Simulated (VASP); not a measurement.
These are PW91 GGA, VASP's PBE PAW potentials (set 64) (plane waves; VASP) values and carry that method's errors.

A VASP calculation is set up with these files.

### INCAR
```
ALGO=Normal
EDIFF=1E-7
ENCUT=520
GGA=91
ICHARG=11
ISMEAR=0
LASPH=.True.
LCHARG=.False.
LMAXMIX=4
LORBIT=11
LREAL=.False.
LWAVE=.False.
NELM=100
PREC=Accurate
SIGMA=0.05
SYSTEM=Pd
```

File POSCAR:
```
Pd
2.7909850
  0.0000000000   0.7071068870   0.7071068870
  0.7071068870   0.0000000000   0.7071068870
  0.7071068870   0.7071068870   0.0000000000
Pd
1
Direct
  0.0000000000   0.0000000000   0.0000000000
```

**KPOINTS**
```
k-points along high-symmetry lines
15
Line-mode
Reciprocal
  0.000000   0.000000   0.000000 ! GAMMA
  0.500000   0.000000   0.500000 ! X

  0.500000   0.000000   0.500000 ! X
  0.625000   0.250000   0.625000 ! U

  0.375000   0.375000   0.750000 ! K
  0.000000   0.000000   0.000000 ! GAMMA

  0.000000   0.000000   0.000000 ! GAMMA
  0.500000   0.500000   0.500000 ! L

  0.500000   0.500000   0.500000 ! L
  0.500000   0.250000   0.750000 ! W

  0.500000   0.250000   0.750000 ! W
  0.500000   0.000000   0.500000 ! X
```

POTCAR, in this order: Pd (PBE.64 set). Program: vasp_std. Read from the step before: CHGCAR.

The run wrote:

### OUTCAR
```
 ion  position               nearest neighbor table
   1  0.000  0.000  0.000-
  LATTYP: Found a face centered cubic cell.
 ALAT       =     3.9470494300
 Subroutine PRICEL returns:
 Original cell was already a primitive cell.
 Subroutine GETGRP returns: Found 48 space group operations
The static configuration has the point symmetry O_h .
The dynamic configuration has the point symmetry O_h .
 Subroutine INISYM returns: Found 48 space group operations
   k-points           NKPTS =     90   k-points in BZ     NKDIM =     90   number of bands    NBANDS=      9
   number of dos      NEDOS =    301   number of ions     NIONS =      1
   total plane-waves  NPLWV =  13824
   dimension x,y,z NGX =    24 NGY =   24 NGZ =   24
   dimension x,y,z NGXF=    48 NGYF=   48 NGZF=   48
   ions per type =               1
   PREC   = accura    normal or accurate (medium, high low for compatibility)
   ISTART =      0    job   : 0-new  1-cont  2-samecut
   ICHARG =     11    charge: 1-file 2-atom 10-const
   ISPIN  =      1    spin polarized calculation?
   LNONCOLLINEAR =      F non collinear calculations
   LSORBIT =      F    spin-orbit coupling
   INIWAV =      1    electr: 0-lowe 1-rand  2-diag
   ENCUT  =  520.0 eV  38.22 Ry    6.18 a.u.   5.19  5.19  5.19*2*pi/ulx,y,z
   NELM   =    100;   NELMIN=  2; NELMDL= -5     # of ELM steps
   EDIFF  = 0.1E-06   stopping-criterion for ELM
   LREAL  =      F    real-space projection
   NLSPLINE    = F    spline interpolate recip. space projectors
   LMAXMIX     =    4 max onsite mixed and CHGCAR
   VOSKOWN=      0    Vosko Wilk Nusair interpolation
   EDIFFG = 0.1E-05   stopping-criterion for IOM
   NSW    =      0    number of steps for IOM
   NBLOCK =      1;   KBLOCK =      1    inner block; outer block
   IBRION =     -1    ionic relax: 0-MD 1-quasi-New 2-CG
   NFREE  =      0    steps in history (QN), initial steepest desc. (CG)
   ISIF   =      2    stress and relaxation
   ISYM   =      2    0-nonsym 1-usesym 2-fastsym
   TEIN   =    0.0    initial temperature
   TEBEG  =    0.0;   TEEND  =   0.0 temperature during run
   SMASS  =  -3.00    Nose mass-parameter (am)
...
```

**OSZICAR**
```
       N       E                     dE             d eps       ncg     rms          rms(c)
DAV:   1     0.406514223174E+02    0.40651E+02   -0.52780E+03  1628   0.102E+03
DAV:   2    -0.512009985315E+01   -0.45772E+02   -0.44171E+02  1712   0.195E+02
DAV:   3    -0.547880929118E+01   -0.35871E+00   -0.35771E+00  1946   0.204E+01
DAV:   4    -0.548067591710E+01   -0.18666E-02   -0.18664E-02  1992   0.129E+00
DAV:   5    -0.548069577374E+01   -0.19857E-04   -0.19856E-04  2032   0.105E-01
DAV:   6    -0.548069601269E+01   -0.23896E-06   -0.23886E-06  2123   0.886E-03
DAV:   7    -0.548069601521E+01   -0.25138E-08   -0.30283E-08  1868   0.670E-04
   1 F= -.54806960E+01 E0= -.54786989E+01  d E =-.399426E-02
```

OUTCAR:
```
 val. band max:        9.2638313169   @ k =   0.5536   0.1071   0.5536

 cond. band min:       9.2882209335   @ k =   0.5446   0.0893   0.5446



 k-point     1 :       0.0000    0.0000    0.0000
  band No.  band energies     occupation
      1       2.2761      2.00000
      2       6.4122      2.00000
      3       6.4122      2.00000
      4       6.4122      2.00000
      5       7.9218      2.00000
      6       7.9218      2.00000
      7      26.2794      0.00000
      8      30.7869      0.00000
      9      30.7869      0.00000

 k-point     2 :       0.0357    0.0000    0.0357
  band No.  band energies     occupation
      1       2.3361      2.00000
      2       6.3802      2.00000
      3       6.4387      2.00000
      4       6.4387      2.00000
      5       7.8887      2.00000
      6       7.9345      2.00000
      7      26.3415      0.00000
      8      30.5407      0.00000
      9      30.7429      0.00000

 k-point     3 :       0.0714    0.0000    0.0714
  band No.  band energies     occupation
      1       2.5140      2.00000
      2       6.2867      2.00000
      3       6.5178      2.00000
      4       6.5178      2.00000
      5       7.7932      2.00000
      6       7.9722      2.00000
      7      26.5226      0.00000
      8      29.9781      0.00000
      9      30.5837      0.00000

 k-point     4 :       0.1071    0.0000    0.1071
  band No.  band energies     occupation
      1       2.8019      2.00000
      2       6.1394      2.00000
      3       6.6482      2.00000
      4       6.6482      2.00000
      5       7.6481      2.00000
      6       8.0334      2.00000
      7      26.8082      0.00000
      8      29.3464      0.00000
      9      30.2400      0.00000

 k-point     5 :       0.1429    0.0000    0.1429
  band No.  band energies     occupation
      1       3.1833      2.00000
      2       5.9494      2.00000
      3       6.8278      2.00000
      4       6.8278      2.00000
...
```

The density is held fixed in this step, so its total energy and stress have no physical meaning.

The crystal is Pd in the fcc structure, run without spin polarization. It was relaxed first. Pd is a metal: the "val. band max" and "cond. band min" in the log are only the sampled levels just below and above the Fermi level, and their small separation is no band gap.
